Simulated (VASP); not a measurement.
Shape and ions are relaxed at each volume.

Given:

```cif
data_Mn2Sb2
_chemical_formula_sum 'Mn2 Sb2'
_space_group_name_H-M_alt 'P 1'
_space_group_IT_number 1
_cell_length_a 4.09392
_cell_length_b 4.09392
_cell_length_c 5.59171
_cell_angle_alpha 90.000
_cell_angle_beta 90.000
_cell_angle_gamma 120.000
loop_
_space_group_symop_operation_xyz
  'x, y, z'
loop_
_atom_site_label
_atom_site_type_symbol
_atom_site_fract_x
_atom_site_fract_y
_atom_site_fract_z
_atom_site_occupancy
Mn1 Mn 0.00000 0.00000 0.50000 1
Mn2 Mn 0.00000 0.00000 0.00000 1
Sb1 Sb 0.33333 0.66667 0.25000 1
Sb2 Sb 0.66667 0.33333 0.75000 1
```
Starting moments (μB, in the order of the record's atoms Mn Mn Sb Sb): 3.2 3.2 -0.1 -0.1.

These are PBE GGA, VASP's PBE PAW potentials (set 64) (plane waves; VASP) values and carry that method's errors. Run with 520 eV cut-off, 9×9×6 Γ-centred mesh, first-order Methfessel-Paxton smearing of 0.10 eV, potentials Mn_pv Sb.

Task: Give the energy at these volumes per atom, relative to the lowest: 19.06, 19.67, 20.28, 20.89, 21.50 Å³.

Result: 17.9, 4.1, 0.0, 3.3, 12.7 meV/atom. A third-order Birch-Murnaghan fit gives B0 = 66.0 GPa and B0′ = 6.9.

The compound is MnSb in the NiAs type structure. It was relaxed first, which changed the volume by -5 %.
